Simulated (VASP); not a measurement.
OSZICAR of a VASP run on Mg3Sb2 (a-la2o3):

File OSZICAR:
```
       N       E                     dE             d eps       ncg     rms          rms(c)
DAV:   1     0.473203357748E+02    0.47320E+02   -0.52332E+03   408   0.101E+03
DAV:   2    -0.120268042028E+02   -0.59347E+02   -0.55107E+02   496   0.138E+02
DAV:   3    -0.156726220283E+02   -0.36458E+01   -0.35806E+01   540   0.365E+01
DAV:   4    -0.157344288528E+02   -0.61807E-01   -0.61763E-01   472   0.540E+00
DAV:   5    -0.157354521657E+02   -0.10233E-02   -0.10232E-02   512   0.826E-01    0.413E+00
DAV:   6    -0.152190173844E+02    0.51643E+00   -0.67554E-01   452   0.382E+00    0.252E+00
DAV:   7    -0.151004169346E+02    0.11860E+00   -0.45639E-01   488   0.326E+00    0.100E+00
DAV:   8    -0.150988220695E+02    0.15949E-02   -0.21351E-02   456   0.950E-01    0.528E-02
DAV:   9    -0.150988387519E+02   -0.16682E-04   -0.68918E-04   492   0.197E-01    0.380E-02
DAV:  10    -0.150989344354E+02   -0.95683E-04   -0.13543E-04   444   0.754E-02    0.131E-02
DAV:  11    -0.150989697433E+02   -0.35308E-04   -0.53320E-05   440   0.436E-02    0.705E-03
DAV:  12    -0.150989716985E+02   -0.19553E-05   -0.71249E-06   492   0.153E-02    0.268E-03
DAV:  13    -0.150989726666E+02   -0.96808E-06   -0.20394E-06   432   0.868E-03    0.400E-04
DAV:  14    -0.150989726898E+02   -0.23191E-07   -0.61604E-08   368   0.159E-03
   1 F= -.15098973E+02 E0= -.15098935E+02  d E =-.150990E+02
       N       E                     dE             d eps       ncg     rms          rms(c)
DAV:   1    -0.150990946061E+02   -0.12194E-03   -0.13247E-03   480   0.198E-01    0.192E-02
DAV:   2    -0.150990741465E+02    0.20460E-04   -0.42583E-05   480   0.445E-02    0.111E-02
DAV:   3    -0.150990635911E+02    0.10555E-04   -0.27381E-05   492   0.273E-02    0.143E-03
DAV:   4    -0.150990636635E+02   -0.72464E-07   -0.17602E-06   444   0.836E-03    0.824E-04
DAV:   5    -0.150990636796E+02   -0.16070E-07   -0.66807E-08   300   0.182E-03
   2 F= -.15099064E+02 E0= -.15099033E+02  d E =-.909898E-04
       N       E                     dE             d eps       ncg     rms          rms(c)
DAV:   1    -0.150991536401E+02   -0.89977E-04   -0.19474E-03   480   0.240E-01    0.233E-02
DAV:   2    -0.150991235953E+02    0.30045E-04   -0.62405E-05   476   0.539E-02    0.135E-02
DAV:   3    -0.150991080399E+02    0.15555E-04   -0.40437E-05   496   0.331E-02    0.172E-03
DAV:   4    -0.150991081511E+02   -0.11122E-06   -0.25792E-06   444   0.101E-02    0.100E-03
DAV:   5    -0.150991081728E+02   -0.21682E-07   -0.96098E-08   316   0.219E-03
   3 F= -.15099108E+02 E0= -.15099084E+02  d E =-.135483E-03
       N       E                     dE             d eps       ncg     rms          rms(c)
DAV:   1    -0.150991092800E+02   -0.11288E-05   -0.26433E-05   480   0.280E-02    0.267E-03
DAV:   2    -0.150991088924E+02    0.38757E-06   -0.82246E-07   476   0.621E-03    0.155E-03
DAV:   3    -0.150991086947E+02    0.19773E-06   -0.54292E-07   492   0.384E-03    0.195E-04
DAV:   4    -0.150991086959E+02   -0.12368E-08   -0.31278E-08   232   0.116E-03
   4 F= -.15099109E+02 E0= -.15099085E+02  d E =-.136006E-03
       N       E                     dE             d eps       ncg     rms          rms(c)
DAV:   1    -0.150991313091E+02   -0.22614E-04   -0.24001E-04   412   0.104E-01    0.317E-03
DAV:   2    -0.150991322860E+02   -0.97688E-06   -0.12636E-05   484   0.239E-02    0.119E-03
DAV:   3    -0.150991322716E+02    0.14389E-07   -0.39053E-07   460   0.469E-03
   5 F= -.15099132E+02 E0= -.15099110E+02  d E =-.235757E-04
```

**Question.** Which electronic solver shows in the log?

**Answer.** It is blocked Davidson (ALGO = Normal, or the opening steps of other solvers). The INCAR had ALGO = Normal.

**Question.** Can the final energy be trusted as converged?

**Answer.** Self-consistency was reached. It stopped with EDIFF = 1E-7, NELM = 100, NSW = 30 and EDIFFG = -0.01 after 5 ionic steps (AM05 GGA, plane waves, VASP's PBE PAW potentials (set 64)).

The compound is Mg3Sb2 in the a-la2o3 structure. This run relaxes it. Symmetry was kept, so distortions that lower it aren't found.
